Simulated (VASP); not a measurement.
Method: PBE GGA, VASP's PBE PAW potentials (set 64) (plane waves; VASP).

The input files of a VASP run:

INCAR:
```
SYSTEM = Zn36FO35
PREC = Normal
ENCUT = 400
EDIFF = 1E-5
NELM = 100
ALGO = Fast
LREAL = Auto
LASPH = .TRUE.
ISMEAR = 0
SIGMA = 0.05
GGA = PE
LMAXMIX = 4
LWAVE = .TRUE.
LCHARG = .FALSE.
NELMIN = 4
ISYM = 0
NELECT = 650.0
IBRION = 2
ISIF = 2
NSW = 60
EDIFFG = -0.03
```

### POSCAR
```
Zn36FO35
1
    4.9323206973    -8.5430314063     0.0000000000
    4.9323206973     8.5430314063     0.0000000000
    0.0000000000     0.0000000000    10.5847754337
Zn O F
36 35 1
Direct
  0.2222220000   0.1111110000   0.2500000000
  0.1111110000   0.2222220000   0.0000000000
  0.2222220000   0.1111110000   0.7500000000
  0.1111110000   0.2222220000   0.5000000000
  0.2222220000   0.4444440000   0.2500000000
  0.1111110000   0.5555560000   0.0000000000
  0.2222220000   0.4444440000   0.7500000000
  0.1111110000   0.5555560000   0.5000000000
  0.2222220000   0.7777780000   0.2500000000
  0.1111110000   0.8888890000   0.0000000000
  0.2222220000   0.7777780000   0.7500000000
  0.1111110000   0.8888890000   0.5000000000
  0.5555560000   0.1111110000   0.2500000000
  0.4444440000   0.2222220000   0.0000000000
  0.5555560000   0.1111110000   0.7500000000
  0.4399390000   0.2204020000   0.5044640000
  0.5571130000   0.4459570000   0.2461390000
  0.4444440000   0.5555560000   0.0000000000
  0.5555560000   0.4444440000   0.7500000000
  0.4409530000   0.5487960000   0.4999970000
  0.5555560000   0.7777780000   0.2500000000
  0.4444440000   0.8888890000   0.0000000000
  0.5555560000   0.7777780000   0.7500000000
  0.4444440000   0.8888890000   0.5000000000
  0.8888890000   0.1111110000   0.2500000000
  0.7777780000   0.2222220000   0.0000000000
  0.8888890000   0.1111110000   0.7500000000
  0.7777780000   0.2222220000   0.5000000000
  0.8888890000   0.4444440000   0.2500000000
  0.7777780000   0.5555560000   0.0000000000
  0.8888890000   0.4444440000   0.7500000000
  0.7833130000   0.5577550000   0.5017250000
  0.8888890000   0.7777780000   0.2500000000
  0.7777780000   0.8888890000   0.0000000000
  0.8888890000   0.7777780000   0.7500000000
  0.7777780000   0.8888890000   0.5000000000
  0.2222220000   0.1111110000   0.4410000000
  0.1111110000   0.2222220000   0.1910000000
  0.2222220000   0.1111110000   0.9410000000
  0.1111110000   0.2222220000   0.6910000000
  0.2222220000   0.4444440000   0.4410000000
  0.1111110000   0.5555560000   0.1910000000
  0.2222220000   0.4444440000   0.9410000000
  0.1111110000   0.5555560000   0.6910000000
  0.2222220000   0.7777780000   0.4410000000
  0.1111110000   0.8888890000   0.1910000000
  0.2222220000   0.7777780000   0.9410000000
  0.1111110000   0.8888890000   0.6910000000
  0.5555560000   0.1111110000   0.4410000000
  0.4444440000   0.2222220000   0.1910000000
  0.5555560000   0.1111110000   0.9410000000
  0.4444440000   0.2222220000   0.6910000000
  0.4444440000   0.5555560000   0.1910000000
  0.5555560000   0.4444440000   0.9410000000
  0.4444440000   0.5555560000   0.6910000000
  0.5555560000   0.7777780000   0.4410000000
  0.4444440000   0.8888890000   0.1910000000
  0.5555560000   0.7777780000   0.9410000000
  0.4444440000   0.8888890000   0.6910000000
  0.8888890000   0.1111110000   0.4410000000
  0.7777780000   0.2222220000   0.1910000000
  0.8888890000   0.1111110000   0.9410000000
  0.7777780000   0.2222220000   0.6910000000
  0.8888890000   0.4444440000   0.4410000000
  0.7777780000   0.5555560000   0.1910000000
  0.8888890000   0.4444440000   0.9410000000
  0.7777780000   0.5555560000   0.6910000000
  0.8888890000   0.7777780000   0.4410000000
  0.7777780000   0.8888890000   0.1910000000
  0.8888890000   0.7777780000   0.9410000000
  0.7777780000   0.8888890000   0.6910000000
  0.5579820000   0.4449110000   0.4448910000
```

KPOINTS:
```
Automatic
0
Gamma
 1 1 1
0 0 0
```

POTCAR, in this order: Zn O F (PBE.64 set). Program: vasp_gam.

Output

OSZICAR:
```
...
RMM:   8    -0.315784350029E+03    0.49372E+00   -0.48638E+00   780   0.427E+00    0.116E+01
RMM:   9    -0.315769608046E+03    0.14742E-01   -0.18100E+00   780   0.338E+00    0.150E+00
RMM:  10    -0.315750250982E+03    0.19357E-01   -0.62880E-01   797   0.104E+00    0.696E-01
RMM:  11    -0.315759197102E+03   -0.89461E-02   -0.11102E-01   797   0.571E-01    0.294E-01
RMM:  12    -0.315765344783E+03   -0.61477E-02   -0.23265E-02   812   0.240E-01    0.323E-01
RMM:  13    -0.315763897780E+03    0.14470E-02   -0.10517E-02   786   0.137E-01    0.547E-02
RMM:  14    -0.315764127164E+03   -0.22938E-03   -0.28295E-03   813   0.692E-02    0.405E-02
RMM:  15    -0.315764170262E+03   -0.43098E-04   -0.65323E-04   743   0.311E-02    0.352E-02
RMM:  16    -0.315764177923E+03   -0.76605E-05   -0.17302E-04   713   0.213E-02    0.171E-02
RMM:  17    -0.315764171611E+03    0.63114E-05   -0.33985E-05   550   0.108E-02
   1 F= -.31576417E+03 E0= -.31576417E+03  d E =-.315764E+03
       N       E                     dE             d eps       ncg     rms          rms(c)
DAV:   1    -0.316085778932E+03   -0.32160E+00   -0.21997E+02   880   0.257E+01    0.225E+00
RMM:   2    -0.316298173112E+03   -0.21239E+00   -0.26631E+00   785   0.360E+00    0.220E+00
RMM:   3    -0.316303443124E+03   -0.52700E-02   -0.30936E-01   790   0.126E+00    0.119E+00
RMM:   4    -0.316297096790E+03    0.63463E-02   -0.48803E-02   807   0.505E-01    0.834E-01
RMM:   5    -0.316294338883E+03    0.27579E-02   -0.17420E-02   782   0.277E-01    0.189E-01
RMM:   6    -0.316294424644E+03   -0.85761E-04   -0.32740E-03   788   0.980E-02    0.131E-01
RMM:   7    -0.316294375362E+03    0.49282E-04   -0.67903E-04   794   0.518E-02    0.533E-02
RMM:   8    -0.316294378310E+03   -0.29478E-05   -0.22190E-04   766   0.231E-02    0.235E-02
RMM:   9    -0.316294381475E+03   -0.31658E-05   -0.38486E-05   535   0.105E-02
   2 F= -.31629438E+03 E0= -.31629438E+03  d E =-.530210E+00
       N       E                     dE             d eps       ncg     rms          rms(c)
DAV:   1    -0.316309386460E+03   -0.15008E-01   -0.31686E+01   856   0.966E+00    0.871E-01
RMM:   2    -0.316338227267E+03   -0.28841E-01   -0.37450E-01   785   0.130E+00    0.863E-01
RMM:   3    -0.316338726750E+03   -0.49948E-03   -0.40247E-02   791   0.440E-01    0.478E-01
RMM:   4    -0.316337551142E+03    0.11756E-02   -0.65417E-03   806   0.186E-01    0.344E-01
RMM:   5    -0.316337080121E+03    0.47102E-03   -0.25859E-03   781   0.103E-01    0.809E-02
RMM:   6    -0.316337096935E+03   -0.16814E-04   -0.48497E-04   765   0.375E-02    0.577E-02
RMM:   7    -0.316337086199E+03    0.10736E-04   -0.12091E-04   692   0.244E-02    0.168E-02
RMM:   8    -0.316337089740E+03   -0.35414E-05   -0.36271E-05   536   0.842E-03
   3 F= -.31633709E+03 E0= -.31633709E+03  d E =-.572918E+00
       N       E                     dE             d eps       ncg     rms          rms(c)
DAV:   1    -0.316341906783E+03   -0.48206E-02   -0.32070E+01   780   0.105E+01    0.111E+00
RMM:   2    -0.316407289155E+03   -0.65382E-01   -0.72982E-01   785   0.173E+00    0.726E-01
RMM:   3    -0.316411011449E+03   -0.37223E-02   -0.88217E-02   787   0.636E-01    0.390E-01
RMM:   4    -0.316410569512E+03    0.44194E-03   -0.11120E-02   800   0.251E-01    0.227E-01
RMM:   5    -0.316410193720E+03    0.37579E-03   -0.25875E-03   781   0.125E-01    0.114E-01
RMM:   6    -0.316410241457E+03   -0.47737E-04   -0.85066E-04   781   0.509E-02    0.443E-02
RMM:   7    -0.316410216876E+03    0.24581E-04   -0.11889E-04   696   0.225E-02    0.258E-02
RMM:   8    -0.316410223871E+03   -0.69950E-05   -0.55857E-05   610   0.122E-02
   4 F= -.31641022E+03 E0= -.31641022E+03  d E =-.731341E-01
       N       E                     dE             d eps       ncg     rms          rms(c)
DAV:   1    -0.316397527753E+03    0.12689E-01   -0.12282E+01   840   0.642E+00    0.673E-01
RMM:   2    -0.316422325606E+03   -0.24798E-01   -0.27624E-01   787   0.106E+00    0.447E-01
RMM:   3    -0.316423720869E+03   -0.13953E-02   -0.33314E-02   791   0.387E-01    0.238E-01
RMM:   4    -0.316423548151E+03    0.17272E-03   -0.40534E-03   795   0.150E-01    0.141E-01
RMM:   5    -0.316423408309E+03    0.13984E-03   -0.97653E-04   777   0.764E-02    0.704E-02
RMM:   6    -0.316423428669E+03   -0.20360E-04   -0.31836E-04   759   0.314E-02    0.283E-02
RMM:   7    -0.316423419546E+03    0.91236E-05   -0.48252E-05   591   0.140E-02
   5 F= -.31642342E+03 E0= -.31642342E+03  d E =-.863298E-01
       N       E                     dE             d eps       ncg     rms          rms(c)
DAV:   1    -0.316425945785E+03   -0.25171E-02   -0.74190E+00   824   0.501E+00    0.413E-01
RMM:   2    -0.316435741697E+03   -0.97959E-02   -0.11041E-01   791   0.683E-01    0.276E-01
RMM:   3    -0.316436160227E+03   -0.41853E-03   -0.13052E-02   803   0.247E-01    0.154E-01
RMM:   4    -0.316436034466E+03    0.12576E-03   -0.16177E-03   786   0.975E-02    0.960E-02
RMM:   5    -0.316435952828E+03    0.81638E-04   -0.44829E-04   777   0.488E-02    0.326E-02
RMM:   6    -0.316435958821E+03   -0.59929E-05   -0.13161E-04   723   0.207E-02    0.171E-02
RMM:   7    -0.316435956813E+03    0.20083E-05   -0.27082E-05   509   0.105E-02
   6 F= -.31643596E+03 E0= -.31643596E+03  d E =-.125373E-01
       N       E                     dE             d eps       ncg     rms          rms(c)
DAV:   1    -0.316435570335E+03    0.38849E-03   -0.11940E+00   856   0.201E+00    0.164E-01
RMM:   2    -0.316437170455E+03   -0.16001E-02   -0.17987E-02   789   0.274E-01    0.110E-01
RMM:   3    -0.316437236558E+03   -0.66103E-04   -0.21004E-03   794   0.985E-02    0.620E-02
RMM:   4    -0.316437215427E+03    0.21131E-04   -0.26667E-04   767   0.393E-02    0.388E-02
RMM:   5    -0.316437202559E+03    0.12868E-04   -0.75470E-05   690   0.201E-02    0.136E-02
RMM:   6    -0.316437203802E+03   -0.12432E-05   -0.22398E-05   502   0.850E-03
   7 F= -.31643720E+03 E0= -.31643720E+03  d E =-.137843E-01
       N       E                     dE             d eps       ncg     rms          rms(c)
DAV:   1    -0.316436229626E+03    0.97293E-03   -0.20676E+00   824   0.273E+00    0.239E-01
RMM:   2    -0.316440004502E+03   -0.37749E-02   -0.41875E-02   787   0.413E-01    0.163E-01
RMM:   3    -0.316440156222E+03   -0.15172E-03   -0.50369E-03   794   0.153E-01    0.856E-02
RMM:   4    -0.316440117722E+03    0.38500E-04   -0.54952E-04   783   0.562E-02    0.598E-02
RMM:   5    -0.316440088251E+03    0.29471E-04   -0.15590E-04   749   0.284E-02    0.227E-02
RMM:   6    -0.316440090829E+03   -0.25776E-05   -0.51099E-05   618   0.128E-02
   8 F= -.31644009E+03 E0= -.31644009E+03  d E =-.288703E-02
       N       E                     dE             d eps       ncg     rms          rms(c)
DAV:   1    -0.316439536282E+03    0.55197E-03   -0.36607E-01   856   0.115E+00    0.103E-01
RMM:   2    -0.316440229094E+03   -0.69281E-03   -0.76737E-03   786   0.177E-01    0.704E-02
RMM:   3    -0.316440254997E+03   -0.25903E-04   -0.90909E-04   794   0.656E-02    0.376E-02
RMM:   4    -0.316440247975E+03    0.70222E-05   -0.10364E-04   726   0.246E-02    0.256E-02
RMM:   5    -0.316440242951E+03    0.50240E-05   -0.29675E-05   529   0.126E-02
   9 F= -.31644024E+03 E0= -.31644024E+03  d E =-.303915E-02
       N       E                     dE             d eps       ncg     rms          rms(c)
DAV:   1    -0.316439210542E+03    0.10374E-02   -0.87287E-01   816   0.179E+00    0.155E-01
RMM:   2    -0.316441142397E+03   -0.19319E-02   -0.20411E-02   788   0.278E-01    0.101E-01
RMM:   3    -0.316441210130E+03   -0.67733E-04   -0.22359E-03   793   0.103E-01    0.528E-02
RMM:   4    -0.316441202326E+03    0.78040E-05   -0.23641E-04   775   0.365E-02    0.384E-02
RMM:   5    -0.316441193133E+03    0.91926E-05   -0.57903E-05   676   0.180E-02
  10 F= -.31644119E+03 E0= -.31644119E+03  d E =-.950182E-03
```

File OUTCAR:
```
------------------------ aborting loop because EDIFF is reached ----------------------------------------
  FORCE on cell =-STRESS in cart. coord.  units (eV):
  Direction    XX          YY          ZZ          XY          YZ          ZX
  --------------------------------------------------------------------------------------
  Total       -6.0542695     -5.6048255     -8.2613257     -0.0122556     -0.0085680      0.0037102
  in kB      -10.8742015    -10.0669456    -14.8383419     -0.0220126     -0.0153892      0.0066639
  external PRESSURE =     -11.9264963 kB  Pullay stress =       0.0000000 kB
  volume of cell :      892.02
      direct lattice vectors                 reciprocal lattice vectors
     4.932320697 -8.543031406  0.000000000     0.101372159 -0.058527234  0.000000000
     4.932320697  8.543031406  0.000000000     0.101372159  0.058527234  0.000000000
     0.000000000  0.000000000 10.584775434     0.000000000  0.000000000  0.094475316
  FREE ENERGIE OF THE ION-ELECTRON SYSTEM (eV)
  ---------------------------------------------------
  free  energy   TOTEN  =      -316.4411931335 eV

  energy  without entropy=     -316.4411931335  energy(sigma->0) =     -316.44119313

 reached required accuracy - stopping structural energy minimisation
```
(Selected blocks of OUTCAR.)

CONTCAR:
```
Zn36FO35
   1.00000000000000
     4.9323206972999998   -8.5430314063000008    0.0000000000000000
     4.9323206972999998    8.5430314063000008    0.0000000000000000
     0.0000000000000000    0.0000000000000000   10.5847754337000008
  Zn              O               F
    36    35     1
Direct
     0.2207581064637309    0.1105565103943263    0.2494189775292759
     0.1105504157809936    0.2219577628428744    0.0007413258813076
     0.2204603045618830    0.1103708292644062    0.7524261529869263
     0.1088669867365289    0.2209527720370000    0.5018484894175428
     0.2205589471101053    0.4434706466831733    0.2492197929022143
     0.1113849814070373    0.5560434911655366    0.0008093300411353
     0.2206963705039229    0.4435111572614002    0.7522044819185980
     0.1115507666460434    0.5555485072815104    0.5008063477844362
     0.2222993973928566    0.7778288940443854    0.2506080190287378
     0.1113481252355792    0.8886353885355465    0.0009135067788043
     0.2222681151695344    0.7778124640919321    0.7509787398117919
     0.1113054742519769    0.8890139830479540    0.5007944770002851
     0.5563556399333265    0.1104294280260792    0.2496625082059394
     0.4435208674271791    0.2202635620497639    0.9998050011128704
     0.5564758271124066    0.1103370156773771    0.7523067698040907
     0.4330383150795827    0.1996965746778160    0.5073013511947670
     0.5559287620868190    0.4445830899578544    0.2315825749294521
     0.4434961334524538    0.5566368016972171    0.9999078724541379
     0.5558178237627359    0.4446216067429039    0.7528773549397652
     0.4333727523346196    0.5656024351793433    0.5064751635975194
     0.5563704887477319    0.7793385670845034    0.2495289590816800
     0.4440723340144020    0.8886542748516021    0.0010039601436760
     0.5562964693972224    0.7790787390851056    0.7519988677704004
     0.4444044831848063    0.8885063453938522    0.5008290519033545
     0.8887607628247939    0.1110149801804393    0.2503716339211561
     0.7779908100945760    0.2219214778306364    0.0008885118348598
     0.8888363228742583    0.1110800434861651    0.7511958789079932
     0.7782896567576962    0.2213018452865667    0.5018633135340290
     0.8897255561791344    0.4435616275242691    0.2493755913050239
     0.7798810792369448    0.5566060415666096    0.9997195989884712
     0.8896696947949249    0.4434391360472387    0.7522765983358978
     0.8010258702995596    0.5670141189951033    0.5070463256640457
     0.8897284380516908    0.7795050189148384    0.2493813583282588
     0.7779083933724716    0.8893314509404284    0.0008033681980902
     0.8896255928934119    0.7794892017751324    0.7522542276971257
     0.7782031170172217    0.8900395719476943    0.5018617598887489
     0.2215185157741660    0.1117950994715373    0.4392003012019856
     0.1107378161180297    0.2220029556546774    0.1900902689832979
     0.2219491229242839    0.1109547387353570    0.9408596226391378
     0.1111723263854031    0.2222548915983334    0.6903893169155219
     0.2213833062764533    0.4426408417355437    0.4389928684626381
     0.1114165990840682    0.5560340802396382    0.1902187761189809
     0.2220344884515037    0.4443429504710359    0.9406901179774924
     0.1111483741754740    0.5554744978758818    0.6896364397872645
     0.2222446969335326    0.7776977022291951    0.4402756306699790
     0.1114367880175691    0.8888167629822595    0.1903166576560834
     0.2223084833039249    0.7778221677221030    0.9399902753905734
     0.1111029132959054    0.8889949030855478    0.6896429595809097
     0.5565080502003331    0.1114266161557593    0.4394400083841962
     0.4440561615830687    0.2213626193071616    0.1914035663996184
     0.5556710936480321    0.1108946885186932    0.9407587343791224
     0.4446390081042318    0.2227066976975509    0.6913527756098268
     0.4440556002001234    0.5560013193723565    0.1914997061758006
     0.5556351348981319    0.4445219268818503    0.9425085018638802
     0.4446640823937951    0.5550864070886203    0.6906975388100168
     0.5564987215869344    0.7777611088463130    0.4392829381332434
     0.4441656004258787    0.8887901710975264    0.1903813585950952
     0.5556196391301007    0.7779860705300335    0.9405270148587831
     0.4445677277051096    0.8889172886890471    0.6896354801841850
     0.8883194731585157    0.1106785086512340    0.4396248218207959
     0.7777416097823289    0.2220558603526575    0.1902332659255609
     0.8888268809656774    0.1110574462931248    0.9401156841912996
     0.7776173601835146    0.2222640165466398    0.6904051774150889
     0.8886940363026691    0.4430573529103177    0.4391589491029562
     0.7790156857925651    0.5561994383121810    0.1913361777475254
     0.8890660311699716    0.4442428674144079    0.9407336670166910
     0.7775351345357878    0.5554055746276695    0.6910474936448213
     0.8885395763717139    0.7786136803079056    0.4391524171220382
     0.7777485297476997    0.8890141941084673    0.1901303502505916
     0.8890622125265245    0.7781209779226939    0.9407125042467042
     0.7775930120818724    0.8886607680206928    0.6903830107583936
     0.5563850245749509    0.4441864469773988    0.4403043791575769
```

At this cut-off the stress carries a Pulay error, which pulls relaxed volumes low. The cell is charged, with a uniform compensating background. The supercell is sampled at Γ alone, which is coarse: total energies, pressure and levels can be off, energies of defects by several tenths of an eV.

The cell is a supercell with a defect, built from ZnO (wurtzite): F_O, charge -1. The run is not spin-polarised, so no state with unpaired spins was tried.
